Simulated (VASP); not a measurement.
# A VASP study of InSe (SCAN): structure first, properties next, part 4 of 6

How well does SCAN reproduce what experiment finds for InSe? The cell is relaxed first, and properties follow on it. Left out of this account: 1 further run (bands with SCAN: it shows nothing beyond the runs told). The start is a computed cell from the Materials Project.

VASP 6.6.1, plane waves and PAW; the level of theory is named at each step.

So far, gap on the k-mesh (eV): step 2 (full relaxation (SCAN)) 0.829; step 3 (second relaxation) 0.827; step 4 (single point with fields (SCAN)) 0.827. The relaxed cell has a = 4.027, c = 17.197 Å (conventional setting).

### 5. Band structure (SCAN)

Level of this step: SCAN; plane waves and PAW (In_d, Se) (VASP).

Levels along the symmetry lines show where the bands peak and cross; KPOINTS_OPT computes them in the converged potential.

Contents of INCAR:

```
SYSTEM = InSe
PREC = Accurate
ENCUT = 400
EDIFF = 1E-06
NELM = 100
ISMEAR = 0
SIGMA = 0.05
LREAL = .FALSE.
ALGO = Normal
METAGGA = SCAN
LASPH = .TRUE.
NBANDS = 59
LORBIT = 11
LWAVE = .FALSE.
LCHARG = .FALSE.
KPAR = 4
```

Contents of POSCAR:

```
InSe
1.0
    4.0266429097      0.0000000000      0.0000000000
   -2.0133214548      3.4871750518      0.0000000000
    0.0000000000      0.0000000000     17.1970765823
In Se
4 4
Direct
    0.3333333300      0.6666666700      0.3303722046
    0.6666666700      0.3333333300      0.8303722046
    0.6666666700      0.3333333300      0.6696277954
    0.3333333300      0.6666666700      0.1696277954
    0.3333333300      0.6666666700      0.5960840305
    0.6666666700      0.3333333300      0.0960840305
    0.6666666700      0.3333333300      0.4039159695
    0.3333333300      0.6666666700      0.9039159695
```

Contents of KPOINTS:

```
Automatic mesh
0
Gamma
8 8 2
0 0 0
```

Contents of KPOINTS_OPT:

```
Line mode
12
Line-mode
Reciprocal
  0.00000000   0.00000000   0.00000000 GAMMA
  0.50000000   0.00000000   0.00000000 M

  0.50000000   0.00000000   0.00000000 M
  0.33333333   0.33333333   0.00000000 K

  0.33333333   0.33333333   0.00000000 K
  0.00000000   0.00000000   0.00000000 GAMMA

  0.00000000   0.00000000   0.00000000 GAMMA
  0.00000000   0.00000000   0.50000000 A

  0.00000000   0.00000000   0.50000000 A
  0.50000000   0.00000000   0.50000000 L

  0.50000000   0.00000000   0.50000000 L
  0.33333333   0.33333333   0.50000000 H

  0.33333333   0.33333333   0.50000000 H
  0.00000000   0.00000000   0.50000000 A

  0.50000000   0.00000000   0.50000000 L
  0.50000000   0.00000000   0.00000000 M

  0.33333333   0.33333333   0.00000000 K
  0.33333333   0.33333333   0.50000000 H
```

Potentials, in the order of the species: In_d and Se (PBE family, release 64).

The run is started by

```console
$ mpirun -np 4 vasp_std
```

The log of the run:

```text
[... set-up lines as in an earlier step ...]
 entering main loop
       N       E                     dE             d eps       ncg     rms          rms(c)
DAV:   1     0.526256192093E+03    0.52626E+03   -0.28727E+04  2392   0.122E+03
DAV:   2    -0.121966992436E+03   -0.64822E+03   -0.61373E+03  2368   0.350E+02
DAV:   3    -0.225787109430E+03   -0.10382E+03   -0.10055E+03  2786   0.156E+02
DAV:   4    -0.232463316244E+03   -0.66762E+01   -0.66165E+01  2928   0.406E+01
DAV:   5    -0.232730869291E+03   -0.26755E+00   -0.26743E+00  3312   0.776E+00    0.890E+00
DAV:   6    -0.218563329177E+03    0.14168E+02   -0.52471E+00  3200   0.316E+01    0.567E+00
DAV:   7    -0.218594441549E+03   -0.31112E-01   -0.15496E+00  2832   0.519E+00    0.375E+00
DAV:   8    -0.218621704000E+03   -0.27262E-01   -0.16021E-01  3672   0.213E+00    0.352E+00
DAV:   9    -0.218620253912E+03    0.14501E-02   -0.11395E-02  3232   0.640E-01    0.289E+00
DAV:  10    -0.218609461769E+03    0.10792E-01   -0.12986E-02  3085   0.920E-01    0.294E-01
DAV:  11    -0.218609572964E+03   -0.11120E-03   -0.22266E-03  2912   0.228E-01    0.233E-01
DAV:  12    -0.218609647942E+03   -0.74978E-04   -0.17385E-04  3080   0.701E-02    0.246E-01
DAV:  13    -0.218609449207E+03    0.19874E-03   -0.21401E-04  3176   0.912E-02    0.191E-01
DAV:  14    -0.218609867419E+03   -0.41821E-03   -0.13346E-04  3588   0.737E-02    0.141E-01
DAV:  15    -0.218609868888E+03   -0.14694E-05   -0.23829E-05  2981   0.400E-02    0.110E-01
DAV:  16    -0.218610062721E+03   -0.19383E-03   -0.28906E-05  3337   0.458E-02    0.994E-02
DAV:  17    -0.218610039329E+03    0.23392E-04   -0.19403E-06  2237   0.740E-03    0.837E-02
DAV:  18    -0.218610032902E+03    0.64271E-05   -0.69703E-07  1692   0.505E-03    0.721E-02
DAV:  19    -0.218610021928E+03    0.10973E-04   -0.73435E-07  2002   0.571E-03    0.531E-02
DAV:  20    -0.218610010344E+03    0.11584E-04   -0.53524E-07  1386   0.410E-03    0.436E-02
DAV:  21    -0.218609994629E+03    0.15715E-04   -0.72443E-07  2042   0.729E-03    0.234E-02
DAV:  22    -0.218609985310E+03    0.93192E-05   -0.68453E-07  1381   0.441E-03    0.140E-02
DAV:  23    -0.218609975050E+03    0.10260E-04   -0.22668E-07  1303   0.289E-03    0.698E-03
DAV:  24    -0.218609969922E+03    0.51274E-05   -0.12782E-07  1258   0.254E-03    0.345E-03
DAV:  25    -0.218609965722E+03    0.42004E-05   -0.10876E-07  1276   0.179E-03    0.647E-04
DAV:  26    -0.218609965250E+03    0.47256E-06   -0.44177E-08  1243   0.121E-03
   1 F= -.21860997E+03 E0= -.21860997E+03  d E =-.331044E-13
 Start KPOINTS_OPT (optional k-point list driver)
k-point batch [1-20\108]
       N       E                     dE             ncg
DAV:   1     0.479397048761E+04   -0.22378E+05     2368
DAV:   2    -0.818639876666E+04   -0.12980E+05     2368
DAV:   3    -0.103380851129E+05   -0.21517E+04     2762
DAV:   4    -0.104729253241E+05   -0.13484E+03     2816
DAV:   5    -0.104779989379E+05   -0.50736E+01     3424
DAV:   6    -0.104781781085E+05   -0.17917E+00     3752
DAV:   7    -0.104781836589E+05   -0.55504E-02     3808
DAV:   8    -0.104781837842E+05   -0.12532E-03     3712
DAV:   9    -0.104781837904E+05   -0.61890E-05     2456
DAV:  10    -0.104781837908E+05   -0.41977E-06     1768
[...]
k-point batch [101-108\108]
       N       E                     dE             ncg
DAV:   1     0.262351406854E+05   -0.16091E+05      952
DAV:   2     0.211675271849E+05   -0.50676E+04      944
DAV:   3     0.203841045012E+05   -0.78342E+03     1083
DAV:   4     0.203377773663E+05   -0.46327E+02     1232
DAV:   5     0.203359531165E+05   -0.18242E+01     1304
DAV:   6     0.203358505932E+05   -0.10252E+00     1629
DAV:   7     0.203358498303E+05   -0.76295E-03     1480
DAV:   8     0.203358497907E+05   -0.39565E-04     1512
DAV:   9     0.203358497894E+05   -0.13248E-05      952
DAV:  10     0.203358497892E+05   -0.15344E-06      800
```

The job ended after 7.6 min (4 MPI ranks of Intel Xeon 6975P-C (Granite Rapids), shared host; peak memory 1.9 GiB).

From OUTCAR (step 5):

```text
   k-points           NKPTS =     20   k-points in BZ     NKDIM =     20   number of bands    NBANDS=     59

   NELECT =      76.0000    total number of electrons

 E-fermi :   3.6894

 k-point     4 :       0.3750    0.0000    0.0000
  band No.  band energies     occupation
    ...
     34       1.2886      2.00000
     35       1.4118      2.00000
     36       1.4805      2.00000
     37       2.0622      2.00000
     38       2.3387      2.00000
     39       5.1434      0.00000
     40       5.3125      0.00000
     41       5.7398      0.00000
     42       5.8001      0.00000
     43       7.3558      0.00000
    ...

  Total        0.0236717      0.0236717     -0.0074360      0.0000000      0.0000000      0.0000000
  in kB        0.1570611      0.1570611     -0.0493374      0.0000000      0.0000000      0.0000000
  external PRESSURE =       0.0882616 kB  Pullay stress =       0.0000000 kB

 POSITION                                       TOTAL-FORCE (eV/Angst)
 -----------------------------------------------------------------------------------
     -0.00000      2.32478      5.68144         0.000000      0.000000      0.003728
      2.01332      1.16239     14.27997        -0.000000      0.000000      0.003728
      2.01332      1.16239     11.51564        -0.000000      0.000000     -0.003728
     -0.00000      2.32478      2.91710        -0.000000     -0.000000     -0.003728
     -0.00000      2.32478     10.25090         0.000000     -0.000000      0.003750
      2.01332      1.16239      1.65236        -0.000000      0.000000      0.003750
      2.01332      1.16239      6.94617         0.000000     -0.000000     -0.003750
     -0.00000      2.32478     15.54471         0.000000     -0.000000     -0.003750
 -----------------------------------------------------------------------------------
    total drift:                                0.000008     -0.000005      0.000007

  FREE ENERGIE OF THE ION-ELECTRON SYSTEM (eV)
  ---------------------------------------------------
  free  energy   TOTEN  =      -218.6099652495 eV

  energy  without entropy=     -218.6099652495  energy(sigma->0) =     -218.60996525

[... 12 parts as in an earlier step ...]

[... 4 further parts left out ...]
```

Spin-orbit coupling is off here; with elements this heavy it splits and shifts levels by tenths of an eV or more.

This step gave:

```yaml
scf_cycles: 26
bands: 59
fermi_energy: 3.689 eV
pressure: 0.008826 GPa
least_gap_on_mesh_and_path: 0.8273 eV
least_direct_gap_on_mesh_and_path: 0.8273 eV
```

Electronic bands along the path, in eV, zero at the valence-band top; v1 is the highest filled band, c1 the lowest empty one:

```
          point     v4     v3     v2     v1    c1    c2    c3    c4
              Γ  -1.24  -1.15  -1.15   0.00  0.83  1.89  2.56  2.58
0.55 of the way  -1.89  -1.72  -0.91  -0.70  2.15  2.30  2.41  2.64
              M  -2.11  -2.09  -1.92  -1.41  1.58  1.60  2.16  2.24
0.45 of the way  -2.36  -1.97  -1.92  -1.42  2.12  2.12  2.28  2.71
              K  -2.08  -2.08  -1.74  -1.74  1.88  2.33  2.79  2.79
0.45 of the way  -2.28  -1.91  -0.89  -0.88  2.55  2.69  2.83  2.97
              Γ  -1.24  -1.15  -1.15   0.00  0.83  1.89  2.56  2.58
0.45 of the way  -1.17  -1.16  -1.16  -0.24  1.05  1.79  2.56  2.58
              A  -1.18  -1.18  -0.74  -0.74  1.47  1.47  2.57  2.57
0.45 of the way  -1.64  -1.64  -0.63  -0.63  2.31  2.31  2.73  2.73
              L  -2.15  -2.15  -1.67  -1.67  1.81  1.81  1.94  1.94
0.45 of the way  -2.13  -2.13  -1.63  -1.63  2.17  2.17  2.42  2.42
              H  -2.27  -2.27  -1.63  -1.63  2.08  2.08  2.69  2.69
0.55 of the way  -2.01  -2.01  -0.69  -0.69  2.59  2.59  3.04  3.04
              A  -1.18  -1.18  -0.74  -0.74  1.47  1.47  2.57  2.57
      jump to L  -2.15  -2.15  -1.67  -1.67  1.81  1.81  1.94  1.94
0.55 of the way  -2.15  -2.10  -1.86  -1.47  1.62  1.70  2.06  2.17
              M  -2.11  -2.09  -1.92  -1.41  1.58  1.60  2.16  2.24
      jump to K  -2.08  -2.08  -1.74  -1.74  1.88  2.33  2.79  2.79
0.55 of the way  -2.19  -2.19  -1.67  -1.67  1.95  2.24  2.73  2.73
              H  -2.27  -2.27  -1.63  -1.63  2.08  2.08  2.69  2.69
```

Of the projections kept (In, Se), the largest for each band there; the rest of the weight can lie on other orbitals:

```
point       v4       v3       v2       v1       c1       c2       c3       c4
    Γ  Se 0.84  Se 0.86  Se 0.86  Se 0.76  In 0.52  Se 0.60  In 0.68  In 0.72
    M  Se 0.81  Se 0.78  In 0.51  Se 0.51  In 0.67  In 0.52  Se 0.52  In 0.59
    K  Se 0.85  Se 0.85  In 0.60  In 0.60  In 0.58  In 0.50  In 0.61  In 0.61
    Γ  Se 0.84  Se 0.86  Se 0.86  Se 0.76  In 0.52  Se 0.60  In 0.68  In 0.72
    A  Se 0.86  Se 0.86  Se 0.70  Se 0.70  Se 0.57  Se 0.57  In 0.69  In 0.69
    L  Se 0.78  Se 0.78  In 0.50  In 0.50  In 0.57  In 0.57  In 0.58  In 0.58
```

The path finds the gap of the mesh within 0.02 eV, so the mesh comes close to both band edges.

### 6. Density of states (SCAN)

Here the states are counted by energy and projected on the atoms. The mesh is finer than in the run before.

INCAR: that of step 5 with these lines changed.

```diff
@@ -5,3 +5,3 @@
 NELM = 100
-ISMEAR = 0
+ISMEAR = -5
 SIGMA = 0.05
@@ -16 +16,2 @@
 KPAR = 4
+NEDOS = 2001
```

POSCAR is that of step 5.

Contents of KPOINTS:

```
Automatic mesh
0
Gamma
11 11 3
0 0 0
```

The run is started by

```console
$ mpirun -np 4 vasp_std
```

The log of the run:

```text
[... set-up lines as in an earlier step ...]
 entering main loop
       N       E                     dE             d eps       ncg     rms          rms(c)
DAV:   1     0.531259094986E+03    0.53126E+03   -0.28774E+04  3792   0.121E+03
DAV:   2    -0.120686081031E+03   -0.65195E+03   -0.61740E+03  3784   0.351E+02
DAV:   3    -0.225629891997E+03   -0.10494E+03   -0.10136E+03  4467   0.157E+02
DAV:   4    -0.232455453989E+03   -0.68256E+01   -0.67571E+01  4624   0.408E+01
DAV:   5    -0.232731679193E+03   -0.27623E+00   -0.27608E+00  5384   0.784E+00    0.890E+00
DAV:   6    -0.218565099010E+03    0.14167E+02   -0.52506E+00  5088   0.316E+01    0.567E+00
DAV:   7    -0.218595727741E+03   -0.30629E-01   -0.15509E+00  4448   0.518E+00    0.375E+00
DAV:   8    -0.218623070395E+03   -0.27343E-01   -0.16125E-01  5960   0.213E+00    0.354E+00
DAV:   9    -0.218621708580E+03    0.13618E-02   -0.11158E-02  5160   0.630E-01    0.292E+00
DAV:  10    -0.218611159406E+03    0.10549E-01   -0.12923E-02  4896   0.922E-01    0.312E-01
DAV:  11    -0.218610902561E+03    0.25685E-03   -0.22265E-03  4792   0.227E-01    0.250E-01
DAV:  12    -0.218610991819E+03   -0.89258E-04   -0.15403E-04  4712   0.704E-02    0.277E-01
DAV:  13    -0.218611037447E+03   -0.45628E-04   -0.37665E-04  5186   0.147E-01    0.143E-01
DAV:  14    -0.218611333233E+03   -0.29579E-03   -0.11910E-04  5968   0.595E-02    0.113E-01
DAV:  15    -0.218611293879E+03    0.39354E-04   -0.19303E-05  4600   0.336E-02    0.609E-02
DAV:  16    -0.218611362918E+03   -0.69039E-04   -0.81270E-06  5320   0.221E-02    0.478E-02
DAV:  17    -0.218611334507E+03    0.28411E-04   -0.93828E-07  3106   0.578E-03    0.284E-02
DAV:  18    -0.218611322847E+03    0.11660E-04   -0.58915E-07  2325   0.508E-03    0.235E-02
DAV:  19    -0.218611318467E+03    0.43798E-05   -0.45678E-07  2203   0.392E-03    0.185E-02
DAV:  20    -0.218611315350E+03    0.31170E-05   -0.13092E-07  2122   0.259E-03    0.160E-02
DAV:  21    -0.218611302018E+03    0.13332E-04   -0.46148E-07  3004   0.359E-03    0.235E-03
DAV:  22    -0.218611300293E+03    0.17253E-05   -0.88906E-08  2086   0.181E-03    0.290E-03
DAV:  23    -0.218611297627E+03    0.26661E-05   -0.46918E-08  2077   0.131E-03    0.118E-03
DAV:  24    -0.218611296206E+03    0.14216E-05   -0.30659E-08  2050   0.994E-04    0.359E-04
DAV:  25    -0.218611295392E+03    0.81329E-06   -0.13805E-08  2050   0.706E-04
   1 F= -.21861130E+03 E0= -.21861130E+03  d E =0.000000E+00
```

Wall time 4.2 min (4 MPI ranks); peak memory 1.8 GiB.

From OUTCAR (step 6):

```text
   k-points           NKPTS =     32   k-points in BZ     NKDIM =     32   number of bands    NBANDS=     59

   NELECT =      76.0000    total number of electrons

 E-fermi :   3.4545

 k-point     1 :       0.0000    0.0000    0.0000
  band No.  band energies     occupation
    ...
     34       2.2131      2.00000
     35       2.2131      2.00000
     36       2.3001      2.00000
     37       2.3002      2.00000
     38       3.4513      2.00000
     39       4.2787      0.00000
     40       5.3380      0.00000
     41       6.0107      0.00000
     42       6.0336      0.00000
     43       7.9891      0.00000
    ...

  Total        0.0228212      0.0228212     -0.0083557      0.0000000      0.0000000      0.0000000
  in kB        0.1514179      0.1514179     -0.0554396      0.0000000      0.0000000      0.0000000
  external PRESSURE =       0.0824654 kB  Pullay stress =       0.0000000 kB

 POSITION                                       TOTAL-FORCE (eV/Angst)
 -----------------------------------------------------------------------------------
     -0.00000      2.32478      5.68144        -0.000000     -0.000000      0.004241
      2.01332      1.16239     14.27997         0.000000      0.000000      0.004241
      2.01332      1.16239     11.51564        -0.000000     -0.000000     -0.004241
     -0.00000      2.32478      2.91710         0.000000      0.000000     -0.004241
     -0.00000      2.32478     10.25090         0.000000     -0.000000      0.003520
      2.01332      1.16239      1.65236        -0.000000      0.000000      0.003520
      2.01332      1.16239      6.94617        -0.000000      0.000000     -0.003520
     -0.00000      2.32478     15.54471         0.000000      0.000000     -0.003520
 -----------------------------------------------------------------------------------
    total drift:                                0.000008     -0.000005      0.000007

  FREE ENERGIE OF THE ION-ELECTRON SYSTEM (eV)
  ---------------------------------------------------
  free  energy   TOTEN  =      -218.6112953922 eV

  energy  without entropy=     -218.6112953922  energy(sigma->0) =     -218.61129539

[... 7 parts as in an earlier step ...]

[... 9 further parts left out ...]
```

This step gave:

```yaml
scf_cycles: 25
irreducible_k_points: 32
free_energy_toten: -218.6113 eV
fermi_energy: 3.454 eV
pressure: 0.008247 GPa
gap_on_the_k_mesh: 0.8274 eV
least_direct_gap_on_the_k_mesh: 0.8274 eV
```

The density of states has structure finer than the step of the table below, so its rows give means over 0.5 eV, whole bins alone (the curve runs from -12.0 to 4.37 eV). Peaks (eV: height): total -6.10: 12.1, -2.21: 12.4, -2.00: 14.1, 2.39: 10.4; Se p -3.55: 3.01, -2.21: 5.47, -2.00: 6.49, 2.39: 2.31; In p -3.55: 1.27, -2.21: 1.19, -2.00: 1.23, 4.22: 1.80; In s -6.38: 4.36, -6.10: 4.82, -5.53: 2.02, 2.46: 2.32; Se s -6.10: 0.862, -4.05: 0.133, 2.39: 0.249, 4.01: 0.196.

States under -12.0 eV and over 4.4 eV are left out. The density of states by energy, zero at the valence-band top; means over each step; values in states/eV/cell:

```csv
energy (eV),total,Se p,In p,In s,Se s
-7.0,0,0,0,0,0
-6.5,3.79,0.548,0.0381,1.66,0.0764
-6.0,4.24,0.434,0.114,1.71,0.280
-5.5,3.68,0.922,0.169,1.06,0.0418
-5.0,1.68,0.424,0.0661,0.472,0.0614
-4.5,1.24,0.312,0.0329,0.349,0.0717
-4.0,1.66,0.457,0.0781,0.329,0.0817
-3.5,6.00,1.93,0.786,0.180,0.0574
-3.0,5.30,1.98,0.609,0.0877,0.0300
-2.5,8.70,3.62,0.930,0.109,0.0529
-2.0,9.35,4.18,0.917,0.103,0.0577
-1.5,5.87,2.30,0.858,0.213,0.0144
-1.0,3.26,1.18,0.531,0.140,0.0101
-0.5,1.26,0.515,0.172,0.0429,0.00548
0.0,0.153,0.0678,0.0178,0.00395,8.3e-4
0.5,0,0,0,0,0
1.0,0.0191,0.00399,2.4e-4,0.00496,0.00223
1.5,0.360,0.0689,0.0189,0.0706,0.0229
2.0,4.63,0.836,0.357,0.701,0.130
2.5,8.16,1.77,0.496,1.80,0.163
3.0,2.56,0.388,0.375,0.418,0.0740
3.5,1.19,0.123,0.234,0.0442,0.0401
4.0,5.59,0.482,1.27,0.120,0.162
```

The gap on this mesh is 0.83 eV. In the top eV of the valence band the largest shares in the PAW spheres are Se p 39 % and In p 14 %; in the lowest eV of the conduction band, In s 18 %, Se p 18 % and In p 6 %. The rest lies in smaller channels or between the spheres.

(Continued in part 5 of 6.)

[Lines on the potential files, build, host, timing and source positions are cut from VASP's logs without a mark.]

[Logs are printed without paths, hosts, clocks, repeated set-up lines and the standing remarks that a program may print on its own settings, such as how far it seeks lower states.]

[Hosts, paths, dates, database ids (printed as entryN), source tags and the programs' standing remarks are cut or masked in the printed files.]

[A measured line is paired with the nearest computed mode of its activity, which favours agreement.]

[In band tables of VASP the shares of atoms and orbitals are scaled to a sum of 1 inside the atoms' spheres.]
